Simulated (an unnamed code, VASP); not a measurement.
## Cross-check of HfSi2N4 between VASP and the unnamed code

One calculation is typed for both programs; each brings its own data sets. How far apart do they land? The cell is taken from a series of runs on this material, whose earlier steps may have relaxed, scaled, displaced or heated it; both programs get it as it stands.

Main program and level: unnamed code; plane waves, with VASP 6.6.1 beside it; PBE.

### 1. Set-up

The cell holds 7 atoms: 1 Hf, 4 N and 2 Si. Cell: a = 3.045 Å, b = 3.045 Å, c = 37.000 Å, α = 90.0°, β = 90.0°, γ = 120.0°. Vacuum lies along c.

As a file:

```xyz
7
Lattice="3.0454 0.0000 0.0000 -1.5227 2.6374 0.0000 0.0000 0.0000 37.0000" Properties=species:S:1:pos:R:3
Hf    0.0000    0.0000   18.5000
N     0.0000    1.7583   19.7253
N     1.5227    0.8791   17.2747
N     1.5227    0.8791   21.9541
N     0.0000    1.7583   15.0459
Si    0.0000    1.7583   21.4766
Si    1.5227    0.8791   15.5234
```

### 2. The unnamed code: G0W0 gap, PBE

The unnamed code runs on its PAW soft_1 files.

Quasiparticle shifts depend on high empty states and on the cores, so they are the hardest test of two PAW sets.

File input.yaml:

```yaml
crystal:
  lattice:
    - [3.0453984534, 0.0, 0.0]
    - [-1.5226992267, 2.6373924253, 0.0]
    - [0.0, 0.0, 37.0]
  atoms:
    - { symbol: Hf, position: [0.0, 0.0, 0.5] }
    - { symbol: "N", position: [0.3333333333, 0.6666666667, 0.5331165169] }
    - { symbol: "N", position: [0.6666666667, 0.3333333333, 0.4668834831] }
    - { symbol: Si, position: [0.3333333333, 0.6666666667, 0.5804491787] }
    - { symbol: Si, position: [0.6666666667, 0.3333333333, 0.4195508213] }
    - { symbol: "N", position: [0.6666666667, 0.3333333333, 0.5933548692] }
    - { symbol: "N", position: [0.3333333333, 0.6666666667, 0.4066451308] }
  periodic: [true, true, false]
kpoints:
  mp_grid: { grid: [6, 6, 1] }
hamiltonian:
  xc: pbe
  pseudopotentials: { kind: paw, paw: { folder: soft_1 } }
scf:
  occupations: { method: fixed }
gw:
  n_empty_bands: 649
  ecut_chi: 97.5
  qp_bands: [v2, c2]
  qp_kpoints: band_edges
  screening: { model: contour_deformation }
```

Started as:

```
> dft run input.yaml --threads 4 --pin off --max-ram 17510MiB --backend cpu --events-out ev --progress --plain --runs-dir out
```

Numbers of over 12 decimals in the logs are rounded to 6 here.

Log:

```text
Engine: dft, aarch64-unknown-linux-gnu
Pseudopotentials: kind: paw
Pseudopotential: Hf, paw, valence charge 26, recommended cutoff 420 eV (normal), soft_1/Hf.paw
Pseudopotential: N, paw, valence charge 5, recommended cutoff 420 eV (normal), soft_1/N.paw
Pseudopotential: Si, paw, valence charge 4, recommended cutoff 420 eV (normal), soft_1/Si.paw
Functional definition: PBE
  parameter kappa = 0.804
  parameter beta = 0.066725
  exchange = pbe_x(kappa = kappa, mu = beta*pi^2/3)
  correlation = pbe_c(beta = beta)
Crystal: 7 atoms, lattice volume = 297.181 Å³
Basis set: ecut = 420 eV, 5775 PW (Γ)
Bands: 34, of which v1, the nominal top of the filled ones, is band 27 counted from 1 (26 counted from 0)
Symmetry: 12 space group operations
Space group: P-3m1 (ITA 164), of the structure as read, at distance tolerance 6.7e-5 Å
k-points: 7 of 36
Non-local potential: Hf, projectors of the file, l = 0: 3, l = 1: 2, l = 2: 2, l = 3: 3
Non-local potential: N, projectors of the file, l = 0: 2, l = 1: 2, l = 2: 1
Non-local potential: Si, projectors of the file, l = 0: 2, l = 1: 2, l = 2: 1
PAW form: soft (Blöchl's): semilocal exchange-correlation on the pseudo side does not see the compensation charge
PAW one-centre angular grid: Hf, 590 points (default); XC on 64 Gauss nodes
PAW one-centre angular grid: N, 110 points (default); XC on 64 Gauss nodes
PAW one-centre angular grid: Si, 110 points (default); XC on 64 Gauss nodes
Initial density: superposition of atomic densities (neutral atoms: chi_scale 0, normalization atom)
Initial wavefunctions: pseudopotential atomic-orbital guess
Functional: x = pbe(κ = 0.804, μ = 0.219515), c = pbe(β = 0.066725)
SCF iter   1: F=—  HF=-18545.572701 eV  |F-HF|=—  |Δ(HF+E_count)|=         —  Δρ=9.21e-2  dr2=2.89e1  ethr=3.10e-3  ⟨swp⟩=7.4  Hψ=1466  notcnv=0  defer=33
preconditioner: auto → Resta (q_TF=auto, 2.053 Å⁻¹)  ε∞=1.9  [insulator: Δε(μ)=3.165 eV  Ē_g=16.169 eV  n_scr=24 (ndim 8)  ℏωp=15.5 eV  f_vac=0.716  ε∞_Penn≈1.9  vacuum switching on, ρ_ref=1.9e-2 e/Å³]
SCF iter   2: F=—  HF=-18537.878431 eV  |F-HF|=—  |Δ(HF+E_count)|=    7.69e0  Δρ=3.85e-2  dr2=3.58e0  ethr=3.10e-3  ⟨swp⟩=5.9  Hψ=986  notcnv=0  defer=31
SCF iter   3: F=—  HF=-18537.240361 eV  |F-HF|=—  |Δ(HF+E_count)|=   6.38e-1  Δρ=1.48e-2  dr2=5.24e-1  ethr=3.10e-3  ⟨swp⟩=3.1  Hψ=524  notcnv=0  defer=33
SCF iter   4: F=—  HF=-18537.179879 eV  |F-HF|=—  |Δ(HF+E_count)|=   6.05e-2  Δρ=7.15e-3  dr2=1.09e-1  ethr=9.71e-4  ⟨swp⟩=4.1  Hψ=621  notcnv=0  defer=34
SCF iter   5: F=—  HF=-18537.174756 eV  |F-HF|=—  |Δ(HF+E_count)|=   5.12e-3  Δρ=1.47e-3  dr2=7.43e-3  ethr=2.02e-4  ⟨swp⟩=3.9  Hψ=497  notcnv=0  defer=35
SCF iter   6: F=—  HF=-18537.173563 eV  |F-HF|=—  |Δ(HF+E_count)|=   1.19e-3  Δρ=5.44e-4  dr2=6.69e-4  ethr=1.38e-5  ⟨swp⟩=3.6  Hψ=619  notcnv=0  defer=35
SCF iter   7: F=—  HF=-18537.173726 eV  |F-HF|=—  |Δ(HF+E_count)|=   1.63e-4  Δρ=1.92e-4  dr2=3.27e-4  ethr=1.24e-6  ⟨swp⟩=3.3  Hψ=570  notcnv=0  defer=35
SCF iter   8: F=—  HF=-18537.173675 eV  |F-HF|=—  |Δ(HF+E_count)|=   5.16e-5  Δρ=1.03e-4  dr2=5.74e-5  ethr=6.06e-7  ⟨swp⟩=3.0  Hψ=379  notcnv=0  defer=35
SCF iter   9: F=—  HF=-18537.173666 eV  |F-HF|=—  |Δ(HF+E_count)|=   8.34e-6  Δρ=2.68e-5  dr2=4.64e-6  ethr=1.06e-7  ⟨swp⟩=3.4  Hψ=540  notcnv=0  defer=34
SCF iter  10: F=-18537.173666 eV  HF=-18537.173666 eV  |F-HF|=5.64e-9  |Δ(HF+E_count)|=   1.88e-7  Δρ=3.86e-6  dr2=3.40e-8  ethr=1.85e-10  ⟨swp⟩=22.0  Hψ=2293  notcnv=0
SCF 1 converged in 10 iterations: F = -18537.173666 eV  dr2 = 3.40e-8
  greatest PAW one-centre occupation: 0.999 electrons in one spin orbital (limit 2), on the Hf atom at site 0 (counted from 0), in its partial waves of l = 0
NSCF: frozen V_eff on 7 k-points
G₀W₀ screening: q 1/7
[... further progress lines ...]
SCF converged after 10 iterations
Free energy (F): -18537.173666 eV
Harris-Foulkes:  -18537.173666 eV  (|F-HF|=5.64e-9)
Internal energy: -18537.173666 eV  (E = F + TS)
E sigma→0 (E₀):  -18537.173666 eV
Fermi energy:    -6.263593 eV
--- Per-component energies (eV) ---
  E_band       = -989.774435
  E_kinetic    = 1018.455304
  E_local      = -237439.994909  (includes V_loc(G=0)·N_el)
  E_nonlocal   = 243.558996
  E_hartree    = 117999.064511
  E_xc         = -620.781608
  E_vxc        = -656.591874  (∫ρ·V_xc dr)
  E_paw        = -9237.605926  (= ΣΔE_a)
  E_vpaw       = -153.311501  (= ΣTr[D̂ρ^β])
  E_aug_tail   = 0.003537  (compensation charges beyond the density's cutoff)
  E_ewald      = 109500.126430
  E_smearing   = -0.000000  (= −TS)
  E_closure    = -0.000000  (closes the sum)
  Σ components = -18537.173666   (vs F -18537.173666, Δ=0.00e0)
--- Band table (eV; the first three rows and the last of 7) ---
  k-point 0: bands = [... 23 lower, -8.6130, -7.5816, -6.2636, -6.2636, -3.4077, -2.4728, -2.3263, -2.3263, ... 3 higher]
  k-point 1: bands = [... 23 lower, -8.5243, -7.4904, -7.3865, -6.6942, -3.4447, -2.2342, -1.5845, -1.5615, ... 3 higher]
  k-point 2: bands = [... 23 lower, -8.5951, -7.7542, -7.2226, -6.9336, -4.6693, -2.2774, -1.7166, -0.6932, ... 3 higher]
  k-point 6: bands = [... 23 lower, -9.5871, -7.7754, -7.2962, -7.2962, -1.5284, -1.5284, -1.5210, 0.2970, ... 3 higher]
  ° read free of the cell's end (the report's vacuum.weakly_bound_levels)
--- G₀W₀: contour deformation, 7 samples at zero and on the imaginary axis and 2 off it, 36 q-points, 649 empty bands' worth ---
  eigenvalues of the whole cell's RPA ε∞ on this k-mesh (on a slab, of 1 + 4πα/V) = 1.2087, 2.9599, 2.9599; static W/v taken at q = 0 is 0.506805
  gw.qp_kpoints: band_edges: 6 of 7 stored k-points solved, in 1 pass; an edge of the gap read off the rows below is read off those points alone
    valence top: of the k-points left out ik 5 came nearest to being solved in a further pass, in band 27 (counted from 1, as in the quasiparticle table): it holds the edge there only if its correction is more favourable than any solved in that band by at least 0.816 eV; those differ by 0.311 eV
    conduction bottom: of the k-points left out ik 5 came nearest to being solved in a further pass, in band 28 (counted from 1, as in the quasiparticle table): it holds the edge there only if its correction is more favourable than any solved in that band by at least 1.519 eV; those differ by 0.318 eV
    ik  band        ε_KS         Σx   Σc(E_QP)       V_xc       Z   E_QP_lin       E_QP  E_QP is
     0    26     -6.2636   -22.2780     2.9574   -18.9194  0.7420    -6.6701    -6.6648  root
     0    27     -6.2636   -22.2780     2.9574   -18.9194  0.7420    -6.6701    -6.6648  root
     0    28     -3.4077   -11.1447    -4.3781   -16.4057  0.7680    -2.4909    -2.5248  root
     0    29     -2.4728   -10.7427    -4.0595   -15.7864  0.7620    -1.4409    -1.4886  root
     1    26     -7.3865   -21.0826     3.0995   -17.3929  0.7356    -7.9906    -7.9767  root
     1    27     -6.6942   -21.9554     2.9606   -18.5508  0.7405    -7.1449    -7.1382  root
     1    28     -3.4447   -11.1418    -4.4474   -16.3190  0.7656    -2.6937    -2.7150  root
     1    29     -2.2342   -11.5277    -4.6263   -17.0166  0.7554    -1.3315    -1.3716  root
     2    26     -7.2226   -21.0112     3.2612   -17.1043  0.7334    -7.8859    -7.8683  root
     2    27     -6.9336   -22.0734     3.1071   -18.4920  0.7387    -7.4161    -7.4079  root
     2    28     -4.6693   -10.7834    -3.9000   -15.2987  0.7751    -4.0408    -4.0539  root
     2    29     -2.2774    -8.0250    -4.2669   -13.0948  0.7711    -1.4501    -1.4746  root
     3    26     -6.8632   -21.2469     3.2628   -17.3672  0.7349    -7.4950    -7.4801  root
     3    27     -6.8306   -22.2044     3.1343   -18.6045  0.7392    -7.3036    -7.2961  root
     3    28     -5.1642   -10.8311    -3.6068   -15.0024  0.7763    -4.5893    -4.5998  root
     3    29     -2.8658    -7.6559    -4.1387   -12.5411  0.7804    -2.0974    -2.1194  root
     4    26     -7.4494   -20.8899     3.2909   -16.9306  0.7303    -8.1379    -8.1178  root
     4    27     -7.3782   -21.8071     3.1707   -18.1307  0.7355    -7.8934    -7.8838  root
     4    28     -2.9845   -11.4951    -4.6718   -16.9070  0.7573    -2.2198    -2.2444  root
     4    29     -2.8335   -12.0040    -4.1193   -16.8603  0.7573    -2.0735    -2.0965  root
     6    26     -7.2962   -21.1178     3.4762   -16.9296  0.7262    -8.0322    -8.0083  root
     6    27     -7.2962   -21.1178     3.4762   -16.9296  0.7262    -8.0322    -8.0083  root
     6    28     -1.5284   -12.0819    -4.8595   -17.7347  0.7417    -0.7043    -0.7352  root
     6    29     -1.5284   -12.0819    -4.8595   -17.7347  0.7417    -0.7043    -0.7352  root
```

Run time: 4.8 min. Hardware: 4 threads of Arm Neoverse V2, shared host; peak memory 4.3 GiB.

(Part 1 of 2 ends here.)

[Lines on the potential files, build, host, timing and source positions are cut from VASP's logs without a mark.]

[Logs are printed without paths, hosts, clocks, repeated set-up lines and the standing remarks that a program may print on its own settings, such as how far it seeks lower states.]

[Hosts, paths, dates, database ids (printed as entryN), source tags and the programs' standing remarks are cut or masked in the printed files.]

[VASP runs that did not converge can be left out without a line of their own.]
